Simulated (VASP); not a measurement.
Calculation: PBEsol GGA, VASP's PBE PAW potentials (set 64) (plane waves; VASP).

The input files of a VASP run:

INCAR:
```
LMAXMIX  =  4   # l cut-off of mixed one-centre charges
LCHARG  =  .FALSE.
LREAL  =  .FALSE.
SYSTEM  =  Cd
SIGMA  =  0.1   # width (eV)
ISMEAR  =  1
NELM  =  100
ISIF  =  2
EDIFF  =  1E-7   # SCF stop (eV)
LWAVE  =  .FALSE.
ALGO  =  Normal   # blocked Davidson
ENCUT  =  480
PREC  =  Accurate
LASPH  =  .TRUE.   # aspherical one-centre terms
GGA  =  PS
```

### POSCAR
```
Cd
1
    1.4777234079    -2.5594923113     0.0000000000
    1.4777234079     2.5594923113    -0.0000000000
    0.0000000000     0.0000000000     5.4695750432
Cd
2
Direct
  0.3333330000   0.6666670000   0.2500000000
  0.6666670000   0.3333330000   0.7500000000
```

KPOINTS:
```
Automatic mesh
0
gamma
  14 14 6
0 0 0
```

POTCAR, in this order: Cd (PBE.64 set). Program: vasp_std.

What VASP printed:

OUTCAR:
```
 ion  position               nearest neighbor table
   1  0.333  0.667  0.250-   2 3.22   2 3.22   2 3.22   2 3.22   2 3.22   2 3.22
   2  0.667  0.333  0.750-   1 3.22   1 3.22   1 3.22   1 3.22   1 3.22   1 3.22
  LATTYP: Found a hexagonal cell.
 ALAT       =     2.9554470663
 C/A-ratio  =     1.8506760299
 Subroutine PRICEL returns:
 Original cell was already a primitive cell.
 Subroutine GETGRP returns: Found 24 space group operations
The static configuration has the point symmetry D_3d.
 The point group associated with its full space group is D_6h.
The dynamic configuration has the point symmetry D_3d.
 Subroutine INISYM returns: Found 24 space group operations
 Subroutine IBZKPT returns following result:
 Found     96 irreducible k-points:

 Following reciprocal coordinates:
            Coordinates               Weight
  0.000000  0.000000  0.000000      1.000000
  0.071429  0.000000  0.000000      6.000000
  0.142857  0.000000  0.000000      6.000000
  0.214286  0.000000  0.000000      6.000000
  0.285714 -0.000000  0.000000      6.000000
  0.357143  0.000000  0.000000      6.000000
  0.428571  0.000000  0.000000      6.000000
...
```

**OSZICAR**
```
       N       E                     dE             d eps       ncg     rms          rms(c)
DAV:   1     0.159517635795E+03    0.15952E+03   -0.12966E+04  3080   0.143E+03
DAV:   2     0.554857322142E+00   -0.15896E+03   -0.15543E+03  3144   0.366E+02
DAV:   3    -0.256369832478E+01   -0.31186E+01   -0.31151E+01  3832   0.615E+01
DAV:   4    -0.256713035700E+01   -0.34320E-02   -0.34320E-02  3560   0.178E+00
DAV:   5    -0.256713946776E+01   -0.91108E-05   -0.91107E-05  3840   0.864E-02    0.497E+00
DAV:   6    -0.239203357906E+01    0.17511E+00   -0.48442E-01  3288   0.937E+00    0.387E+00
DAV:   7    -0.237910117998E+01    0.12932E-01   -0.39796E-02  3552   0.207E+00    0.200E+00
DAV:   8    -0.237723497085E+01    0.18662E-02   -0.35765E-03  3296   0.885E-01    0.105E-01
DAV:   9    -0.237724681628E+01   -0.11845E-04   -0.28112E-05  3928   0.662E-02    0.453E-02
DAV:  10    -0.237726720441E+01   -0.20388E-04   -0.14745E-05  3384   0.473E-02    0.351E-03
DAV:  11    -0.237726712032E+01    0.84091E-07   -0.12184E-07  3120   0.386E-03
   1 F= -.23772671E+01 E0= -.23773214E+01  d E =0.162827E-03
```

**OUTCAR**
```
------------------------ aborting loop because EDIFF is reached ----------------------------------------
  FORCE on cell =-STRESS in cart. coord.  units (eV):
  Direction    XX          YY          ZZ          XY          YZ          ZX
  --------------------------------------------------------------------------------------
  Total        0.4032181      0.4032182      0.0707022      0.0000000      0.0000000      0.0000000
  in kB       15.6142101     15.6142137      2.7378715      0.0000000      0.0000000      0.0000000
  external PRESSURE =      11.3220984 kB  Pullay stress =       0.0000000 kB
  volume of cell :       41.37
      direct lattice vectors                 reciprocal lattice vectors
     1.477723408 -2.559492311  0.000000000     0.338358313 -0.195351241  0.000000000
     1.477723408  2.559492311  0.000000000     0.338358313  0.195351241  0.000000000
     0.000000000  0.000000000  5.469575043     0.000000000  0.000000000  0.182829560
 POSITION                                       TOTAL-FORCE (eV/Angst)
 -----------------------------------------------------------------------------------
      1.47772      0.85317      1.36739        -0.000000      0.000000      0.000000
      1.47772     -0.85317      4.10218         0.000000     -0.000000      0.000000
 -----------------------------------------------------------------------------------
    total drift:                               -0.000014      0.000186      0.000002
  FREE ENERGIE OF THE ION-ELECTRON SYSTEM (eV)
  ---------------------------------------------------
  free  energy   TOTEN  =        -2.3772671203 eV

  energy  without entropy=       -2.3774299477  energy(sigma->0) =       -2.37732140
```
(Selected blocks of OUTCAR.)

The compound is Cd in the hcp structure. The cell was held fixed and is not at its PBEsol equilibrium: a pressure of about 11 kB remains, so it would expand if relaxed.
